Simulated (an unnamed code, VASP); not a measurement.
# GeF2 in two plane-wave programs, part 3 of 3

One calculation is typed for both programs; each brings its own data sets. How far apart do they land? The cell is taken from a series of runs on this material, whose earlier steps may have relaxed, scaled, displaced or heated it; both programs get it as it stands.

VASP 6.6.1 and the unnamed code.

So far: Set-up; the unnamed code: zone-centre phonons, PBE, pair 1; VASP: zone-centre phonons, PBE, pair 1; Differences.

## Step 5: VASP: zone-centre phonons, PBE, pair 2

Level of this step: PBE; plane waves and PAW (Ge_d, F) (VASP).

Second derivatives magnify differences that forces hide, and they need a tight electronic threshold.

Input file INCAR:

```
SYSTEM = GeF2
PREC = Accurate
ENCUT = 600
EDIFF = 1E-08
NELM = 120
ISMEAR = 0
SIGMA = 0.01
LREAL = .FALSE.
ALGO = Normal
GGA = PE
NBANDS = 20
LORBIT = 11
LWAVE = .FALSE.
LCHARG = .FALSE.
ISIF = 2
IBRION = 8
LASPH = .TRUE.
GGA_COMPAT = .FALSE.
EFERMI = MIDGAP
NELMDL = -8
KPAR = 2
```

Input file POSCAR:

```
GeF2
1.0
    3.5931813012      0.0000000000      0.0000000000
   -1.7965906506      3.0495505615      0.0000000000
    0.0000000000      0.0000000000     27.6000000000
Ge F
1 2
Direct
    0.0000000000      0.0000000000      0.3623188406
    0.3341817033      0.6683634066      0.3986229254
    0.6658182967      0.3316365934      0.3260147558
```

Input file KPOINTS:

```
Automatic mesh
0
Gamma
9 9 1
0 0 0
```

PAW data sets: Ge_d and F (PBE family, release 64).

Started as:

```
$ mpirun -np 2 vasp_std
```

Numbers of over 12 decimals in the logs are rounded to 6 here.

What it wrote:

```text
[... set-up lines as in an earlier step ...]
 entering main loop
       N       E                     dE             d eps       ncg     rms          rms(c)
DAV:   1     0.287532590720E+03    0.28753E+03   -0.12915E+04  1064   0.144E+03
DAV:   2     0.338670884153E+02   -0.25367E+03   -0.24362E+03  1392   0.314E+02
DAV:   3    -0.140475536135E+02   -0.47915E+02   -0.47623E+02  1340   0.157E+02
DAV:   4    -0.154421627955E+02   -0.13946E+01   -0.13911E+01  1300   0.349E+01
[...]
DAV:  23    -0.137222788163E+02   -0.41549E-06   -0.63895E-09   876   0.309E-04    0.317E-05
DAV:  24    -0.137222788599E+02   -0.43618E-07   -0.22905E-10  1060   0.361E-04    0.825E-06
DAV:  25    -0.137222788673E+02   -0.73619E-08    0.13106E-10   780   0.926E-05
   1 F= -.13722279E+02 E0= -.13722279E+02  d E =0.000000E+00
 Linear response reoptimize wavefunctions to high precision
DAV:   1    -0.137222788794E+02   -0.12176E-07    0.12632E-10   948   0.527E-05
DAV:   2    -0.137222788794E+02    0.43656E-10    0.15884E-10   780   0.178E-05
 Linear response DOF=           6
 Linear response progress:
[...]
RMM:  15    -0.531995633169E+00   -0.16032E-07    0.47940E-09  1971   0.235E-05    0.112E-06
RMM:  16    -0.531995622891E+00    0.10278E-07    0.21268E-09  2073   0.212E-05    0.565E-07
RMM:  17    -0.531995623239E+00   -0.34780E-09    0.25916E-09  1938   0.132E-05    0.378E-07
 first order change of Fermi-energy  -0.64612E-01
 force on displaced ion       2 direction 2 :   0.000  -1.123  -0.104
 Linear response progress:
  Degree of freedom:   6/  6
       N       E                     dE             d eps       ncg     rms          rms(c)
RMM:   1    -0.567541939928E+00   -0.56754E+00    0.58860E-01  2085   0.434E+00
RMM:   2    -0.561364531185E+00    0.61774E-02   -0.10957E-02  1876   0.747E-01    0.827E-02
RMM:   3    -0.562306322355E+00   -0.94179E-03   -0.52584E-04  1812   0.143E-01    0.513E-02
RMM:   4    -0.562949663769E+00   -0.64334E-03   -0.17884E-04  1946   0.850E-02    0.205E-02
[...]
RMM:  11    -0.563189673326E+00    0.69461E-05   -0.31555E-07  2042   0.161E-03    0.166E-04
RMM:  12    -0.563186831241E+00    0.28421E-05   -0.10871E-07  2136   0.915E-04    0.131E-04
RMM:  13    -0.563186834828E+00   -0.35868E-08    0.66389E-08  2139   0.560E-04    0.524E-05
 first order change of Fermi-energy  -0.21128E+01
 force on displaced ion       2 direction 3 :  -0.000  -0.098  -4.344
 Linear response finished
```

OUTCAR, selected parts (step 5):

```text
  Total        0.1566675      0.4630983     -0.0868472      0.0000000      0.0038708      0.0000000
  in kB        0.8299756      2.4533514     -0.4600895      0.0000000      0.0205066      0.0000000
  external PRESSURE =       0.9410792 kB  Pullay stress =       0.0000000 kB

 POSITION                                       TOTAL-FORCE (eV/Angst)
 -----------------------------------------------------------------------------------
      0.00000      0.00000     10.00000         0.000000      0.000000      0.000000
     -0.00000      2.03821     11.00199         0.000000      0.001791      0.008293
      1.79659      1.01134      8.99801        -0.000000     -0.001791     -0.008293
 -----------------------------------------------------------------------------------
    total drift:                               -0.000010      0.000009      0.000245

[... 1 part as in an earlier step ...]

[... 1 further part left out ...]
```

## Step 6: unnamed code: zone-centre phonons, PBE, pair 2

The same cell, functional and mesh now go to the unnamed code, which takes its cutoff from its data sets.

The cell is taken from a series of runs on this material, whose earlier steps may have relaxed, scaled, displaced or heated it; both programs get it as it stands.

Input file input.yaml:

```yaml
crystal:
  lattice:
    - [3.5931813012, 0.0, 0.0]
    - [-1.7965906506, 3.0495505615, 0.0]
    - [0.0, 0.0, 27.6]
  atoms:
    - { symbol: Ge, position: [0.0, 0.0, 0.3623188406] }
    - { symbol: F, position: [0.3341817033, 0.6683634066, 0.3986229254] }
    - { symbol: F, position: [0.6658182967, 0.3316365934, 0.3260147558] }
  periodic: [true, true, false]
kpoints:
  mp_grid: { grid: [9, 9, 1] }
hamiltonian:
  xc: pbe
  pseudopotentials: { kind: paw, paw: { folder: soft_1 } }
scf:
  occupations: { method: fixed }
output:
  eigenvalues: true
phonons:
  method: dfpt
```

Started as:

```
$ dft run input.yaml --threads 4 --pin off --max-ram 16384MiB --backend cpu --events-out ev --progress --plain --runs-dir out
```

What it wrote:

```text
[...]
Crystal: 3 atoms, lattice volume = 302.429 Å³
Basis set: ecut = 420 eV, 5849 PW (Γ), exchange–correlation on 60×60×384 points (8 copies of the dense FFT grid, shifted against one another)
Bands: 18, of which v1, the nominal top of the filled ones, is band 14 counted from 1 (13 counted from 0)
Symmetry: 4 space group operations
[...]
k-point 24: bands = [... 10 lower, -10.4581, -9.9148, -9.5961, -7.2187, -2.3490, -1.8867, -0.2702, 1.7851]
  ° read free of the cell's end (the report's vacuum.weakly_bound_levels)
[...]
ASR residual: 8.891e-5 → 0.000e0 eV/Å²; symmetrization residual: 3.129e-6 eV/Å²
[...]
ASR residual per site (eV/Å²): 8.65e-6 8.89e-5 8.79e-5
  Γ frequencies (cm⁻¹): -160.59 -155.44 0.00 0.00 0.00 208.33 215.67 261.74 293.94
[...]
[key lines of the parts left out:]
SCF converged after 11 iterations
Free energy (F): -5911.720019 eV
Fermi energy:    -6.888976 eV
```

Run time: 37 s. Hardware: 4 threads of Arm Neoverse V1, shared host; peak memory 1 GiB.

## Step 7: Comparison

Compared:

```
                                              quantity  unnamed   VASP  difference
optical mode 1 (imaginary, printed as negative) (cm⁻¹)  -160.6  -154.6        -6.0
optical mode 2 (imaginary, printed as negative) (cm⁻¹)  -155.4  -148.1        -7.3
                                 optical mode 3 (cm⁻¹)   208.3   208.2     +0.08 %
                                 optical mode 4 (cm⁻¹)   215.7   216.3     -0.28 %
                                 optical mode 5 (cm⁻¹)   261.7   262.9     -0.45 %
                                 optical mode 6 (cm⁻¹)   293.9   290.0     +1.37 %
```

Modes are paired by rising frequency, not by their patterns, so a pair may set unlike modes beside each other; they are those without the splitting of longitudinal modes. Where the cell holds vacuum, a pressure given here is an average over it and none of the material.

## Step 8: VASP: zone-centre phonons, PBE, pair 3

Second derivatives magnify differences that forces hide, and they need a tight electronic threshold.

INCAR is that of step 5.

Input file POSCAR:

```
GeF2
1.0
    3.5572494882      0.0000000000      0.0000000000
   -1.7786247441      3.1117862873      0.0000000000
    0.0000000000      0.0000000000     27.6000000000
Ge F
1 2
Direct
    0.0000000000      0.0000000000      0.3623188406
    0.3330162986      0.6660325973      0.3981538128
    0.6669837014      0.3339674027      0.3264838684
```

KPOINTS is that of step 5.

Started as:

```
$ mpirun -np 2 vasp_std
```

What it wrote:

```text
[... set-up lines as in an earlier step ...]
 entering main loop
       N       E                     dE             d eps       ncg     rms          rms(c)
DAV:   1     0.288096737077E+03    0.28810E+03   -0.13015E+04  1072   0.144E+03
DAV:   2     0.351953002548E+02   -0.25290E+03   -0.24024E+03  1368   0.320E+02
DAV:   3    -0.140531900312E+02   -0.49248E+02   -0.48925E+02  1352   0.159E+02
DAV:   4    -0.154654780606E+02   -0.14123E+01   -0.14089E+01  1304   0.342E+01
[...]
DAV:  25    -0.137265174497E+02   -0.26007E-07    0.85340E-11   872   0.804E-05    0.570E-06
DAV:  26    -0.137265174784E+02   -0.28700E-07    0.17658E-12   988   0.693E-05    0.525E-06
DAV:  27    -0.137265174871E+02   -0.86657E-08    0.15607E-10   860   0.460E-05
   1 F= -.13726517E+02 E0= -.13726517E+02  d E =0.000000E+00
 Linear response reoptimize wavefunctions to high precision
DAV:   1    -0.137265174862E+02    0.93587E-09    0.16837E-10   828   0.297E-05
DAV:   2    -0.137265174862E+02   -0.58208E-10    0.17368E-10   712   0.138E-05
 Linear response DOF=           6
 Linear response progress:
[...]
RMM:  10    -0.532271940375E+00    0.70996E-06   -0.29371E-09  2007   0.374E-04    0.146E-05
RMM:  11    -0.532272036856E+00   -0.96481E-07    0.14608E-09  1921   0.185E-04    0.703E-06
RMM:  12    -0.532272032789E+00    0.40662E-08    0.44107E-09  1999   0.102E-04    0.332E-06
 first order change of Fermi-energy   0.31770E-01
 force on displaced ion       2 direction 2 :   0.000  -0.984   0.026
 Linear response progress:
  Degree of freedom:   6/  6
       N       E                     dE             d eps       ncg     rms          rms(c)
RMM:   1    -0.566951166814E+00   -0.56695E+00    0.58879E-01  2097   0.433E+00
RMM:   2    -0.560949795847E+00    0.60014E-02   -0.10840E-02  1878   0.736E-01    0.820E-02
RMM:   3    -0.561897823405E+00   -0.94803E-03   -0.52146E-04  1808   0.142E-01    0.506E-02
RMM:   4    -0.562551618676E+00   -0.65380E-03   -0.17771E-04  1941   0.847E-02    0.202E-02
[...]
RMM:  17    -0.562785021414E+00   -0.19200E-07    0.53600E-09  2101   0.104E-04    0.369E-06
RMM:  18    -0.562784967033E+00    0.54381E-07   -0.19174E-09  2099   0.482E-05    0.263E-06
RMM:  19    -0.562784959246E+00    0.77869E-08   -0.20969E-08  2076   0.345E-05    0.112E-06
 first order change of Fermi-energy  -0.20883E+01
 force on displaced ion       2 direction 3 :  -0.000   0.033  -4.222
 Linear response finished
```

OUTCAR, selected parts (step 8):

```text
  Total        0.2130018      0.0568450     -0.0879993      0.0000000     -0.0020166      0.0000000
  in kB        1.1170194      0.2981052     -0.4614842      0.0000000     -0.0105752      0.0000000
  external PRESSURE =       0.3178801 kB  Pullay stress =       0.0000000 kB

 POSITION                                       TOTAL-FORCE (eV/Angst)
 -----------------------------------------------------------------------------------
      0.00000      0.00000     10.00000         0.000000      0.000000      0.000000
     -0.00000      2.07255     10.98905         0.000000     -0.001339      0.007985
      1.77862      1.03924      9.01095        -0.000000      0.001339     -0.007985
 -----------------------------------------------------------------------------------
    total drift:                               -0.000003      0.000000      0.000124

[... 1 part as in an earlier step ...]

[... 1 further part left out ...]
```

## Step 9: unnamed code: zone-centre phonons, PBE, pair 3

The same cell, functional and mesh now go to the unnamed code, which takes its cutoff from its data sets.

The cell is taken from a series of runs on this material, whose earlier steps may have relaxed, scaled, displaced or heated it; both programs get it as it stands.

input.yaml, the sections that differ from step 6:

```yaml
crystal:
  lattice:
    - [3.5572494882, 0.0, 0.0]
    - [-1.7786247441, 3.1117862873, 0.0]
    - [0.0, 0.0, 27.6]
  atoms:
    - { symbol: Ge, position: [0.0, 0.0, 0.3623188406] }
    - { symbol: F, position: [0.3330162986, 0.6660325973, 0.3981538128] }
    - { symbol: F, position: [0.6669837014, 0.3339674027, 0.3264838684] }
  periodic: [true, true, false]
# kpoints, hamiltonian, scf, output, phonons: as in step 6
```

Started as:

```
$ dft run input.yaml --threads 4 --pin off --max-ram 16384MiB --backend cpu --events-out ev --progress --plain --runs-dir out
```

What it wrote:

```text
[...]
Crystal: 3 atoms, lattice volume = 305.515 Å³
Basis set: ecut = 420 eV, 5887 PW (Γ), exchange–correlation on 48×48×384 points (8 copies of the dense FFT grid, shifted against one another)
Bands: 18, of which v1, the nominal top of the filled ones, is band 14 counted from 1 (13 counted from 0)
Symmetry: 4 space group operations
[...]
k-point 24: bands = [... 10 lower, -10.3709, -9.8334, -9.5587, -7.2386, -2.4161, -1.8964, -0.1806, 1.8337]
  ° read free of the cell's end (the report's vacuum.weakly_bound_levels)
[...]
ASR residual: 1.505e-4 → 0.000e0 eV/Å²; symmetrization residual: 4.483e-6 eV/Å²
[...]
ASR residual per site (eV/Å²): 1.57e-5 1.51e-4 1.46e-4
  Γ frequencies (cm⁻¹): -162.81 -160.73 0.00 0.00 0.00 210.73 214.40 258.65 288.87
[...]
[key lines of the parts left out:]
SCF converged after 11 iterations
Free energy (F): -5911.723863 eV
Fermi energy:    -6.880586 eV
```

Wall time 31 s (4 threads of Arm Neoverse V1, shared host); peak memory 0.91 GiB.

## Step 10: Differences

Compared:

```
                                              quantity  unnamed   VASP  difference
optical mode 1 (imaginary, printed as negative) (cm⁻¹)  -162.8  -157.0        -5.8
optical mode 2 (imaginary, printed as negative) (cm⁻¹)  -160.7  -153.7        -7.0
                                 optical mode 3 (cm⁻¹)   210.7   211.1     -0.16 %
                                 optical mode 4 (cm⁻¹)   214.4   217.2     -1.30 %
                                 optical mode 5 (cm⁻¹)   258.6   259.7     -0.40 %
                                 optical mode 6 (cm⁻¹)   288.9   285.0     +1.37 %
```

Modes are paired by rising frequency, not by their patterns, so a pair may set unlike modes beside each other; they are those without the splitting of longitudinal modes. Where the cell holds vacuum, a pressure given here is an average over it and none of the material.

## Step 11: Summary of results

* r.m.s. difference of the optical zone-centre modes, each program's sorted by frequency (zone-centre phonons, PBE, pair 1): 4.1 cm⁻¹
* difference in optical mode 6 (zone-centre phonons, PBE, pair 1): +1.3 %
* r.m.s. difference of the optical zone-centre modes, each program's sorted by frequency (zone-centre phonons, PBE, pair 2): 4.2 cm⁻¹
* difference in optical mode 6 (zone-centre phonons, PBE, pair 2): +1.4 %
* r.m.s. difference of the optical zone-centre modes, each program's sorted by frequency (zone-centre phonons, PBE, pair 3): 4.2 cm⁻¹
* difference in optical mode 6 (zone-centre phonons, PBE, pair 3): +1.4 %

**Reading.** The r.m.s. difference of the optical zone-centre modes, each program's sorted by frequency is 4.1 cm⁻¹ (zone-centre phonons, PBE, pair 1). Among the rows given in per cent, the largest difference of the zone-centre phonons, PBE, pair 1 pair is in optical mode 6, +1.3 %. Among the rows given in per cent, the largest difference of the zone-centre phonons, PBE, pair 2 pair is in optical mode 6, +1.4 %. Among the rows given in per cent, the largest difference of the zone-centre phonons, PBE, pair 3 pair is in optical mode 6, +1.4 %. 1 further pair of this series is not shown here. How closely two codes agree says nothing of how well the functional describes the real material.

[Lines on the potential files, build, host, timing and source positions are cut from VASP's logs without a mark.]

[Logs are printed without paths, hosts, clocks, repeated set-up lines and the standing remarks that a program may print on its own settings, such as how far it seeks lower states.]

[Hosts, paths, dates, database ids (printed as entryN), source tags and the programs' standing remarks are cut or masked in the printed files.]

[VASP runs that did not converge can be left out without a line of their own.]
